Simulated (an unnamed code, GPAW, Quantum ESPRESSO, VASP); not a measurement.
# Code comparison for CaCu2P2 (I4/mmm, 5 atoms in the cell)

Self-consistent single point.

```yaml
crystal:
  lattice:
    - [-2.00325, 2.00325, 4.83650]
    - [2.00325, -2.00325, 4.83650]
    - [2.00325, 2.00325, -4.83650]
  atoms:
    - { symbol: Ca, position: [0.00000, 0.00000, 0.00000] }
    - { symbol: Cu, position: [0.75000, 0.25000, 0.50000] }
    - { symbol: Cu, position: [0.25000, 0.75000, 0.50000] }
    - { symbol: P, position: [0.61878, 0.61878, 0.00000] }
    - { symbol: P, position: [0.38122, 0.38122, 0.00000] }
```

Shared settings, as the unnamed code writes them: kpoints.mp_grid.grid = 9 9 9; scf.occupations.method = gaussian; scf.occupations.width = 0.1 eV. Potentials and cutoffs stand in the table.

| code | model | pressure (GPa) | largest force (eV/Å) | cutoff |
|---|---|---|---|---|
| VASP | PBEsol, VASP's PBE PAW potentials (set 64) | -3.34 | 0.108 | 300 eV |
| Quantum ESPRESSO | PBEsol, PSlibrary PAW (PBE) pseudopotentials | -3.03 | 0.148 | 50 Ry |
| unnamed code | PBEsol, PAW files made with PBE | -2.56 | 0.151 | default |
| GPAW | PBEsol, GPAW PAW datasets PBEsol (made by gpaw-setup) | -1.66 | 0.067 | 800 eV |

No clean gap comes from VASP, Quantum ESPRESSO, the unnamed code and GPAW: levels at the Fermi energy touch, overlap or are partly filled at this smearing.

On the unnamed code's run: spin polarisation is off.

The spread over the programs that give each value: pressure within 1.68 GPa; largest force within 0.084 eV/Å.

The unnamed code's pressure is given at a fixed set of plane waves, as the other plane-wave codes print theirs; with its correction for the finite basis it is -2.52 GPa. In the pressure, GPAW (by 1.13) lies more than 1 GPa from the median of the plane-wave programs.

VASP's run is marked for a possible Pulay error in its stress at this cutoff; no cutoff test was made.

The starting cell comes from a database of computed structures (which also holds hypothetical and non-ambient phases and stackings), without a prior relaxation at this level.

Left out of this page: Elk and FLEUR (not drawn, or without a comparable value); SIESTA (unsound by tests on forces, stress, charge or solver warnings).

Keys are those of the unnamed code.
